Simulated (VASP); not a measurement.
Computed with PBE GGA, VASP's PBE PAW potentials (set 64) (plane waves; VASP).

VASP input:

POSCAR:
```
NbC(100) slab
1
    3.1696792335     0.0000000000     0.0000000000
    0.0000000000     3.1696792335     0.0000000000
    0.0000000000     0.0000000000    32.9727098506
Nb C
8 8
Direct
  1.0000000000   0.5000000000   0.2656932943
  0.5000000000   1.0000000000   0.3303726864
  0.0000000000   0.5000000000   0.3974041606
  0.5000000000   1.0000000000   0.4666165874
  1.0000000000   0.5000000000   0.5333834126
  0.5000000000   0.0000000000   0.6025958394
  0.0000000000   0.5000000000   0.6696273136
  0.5000000000   0.0000000000   0.7343067057
  1.0000000000   0.5000000000   0.3290158983
  0.5000000000   0.0000000000   0.2602019325
  1.0000000000   0.5000000000   0.4654625386
  0.5000000000   0.0000000000   0.3979979206
  0.0000000000   0.5000000000   0.6020020794
  0.5000000000   1.0000000000   0.5345374614
  1.0000000000   0.5000000000   0.7397980675
  0.5000000000   0.0000000000   0.6709841017
```

**INCAR**
```
ALGO = Normal
DIPOL = 0.5 0.5 0.5
EDIFF = 1E-6
ENCUT = 450
GGA = PE
IDIPOL = 3
ISMEAR = 1
LASPH = T
LCHARG = F
LDIPOL = T
LMAXMIX = 4
LORBIT = 11
LREAL = F
LVHAR = T
LWAVE = F
NELM = 100
NELMIN = 4
PREC = Normal
SIGMA = 0.1
SYSTEM = NbC(100) slab
```

KPOINTS:
```
Automatic mesh
0
Gamma
9 9 1
0 0 0
```

POTCAR, in this order: Nb_sv C (PBE.64 set). Program: vasp_std. Read from the step before: WAVECAR.

What will the output report for the number of irreducible k-points (NKPTS), largest plane-wave count, number of space-group operations, FFT grid (NGX, NGY, NGZ)?

```
Item                                            Value
--------------------------------------  -------------
number of irreducible k-points (NKPTS)             15
largest plane-wave count                         7259
number of space-group operations                   16
FFT grid (NGX, NGY, NGZ)                16 × 16 × 180
```

The cell is a thin slab with vacuum, built from NbC (rock salt): (100) face.
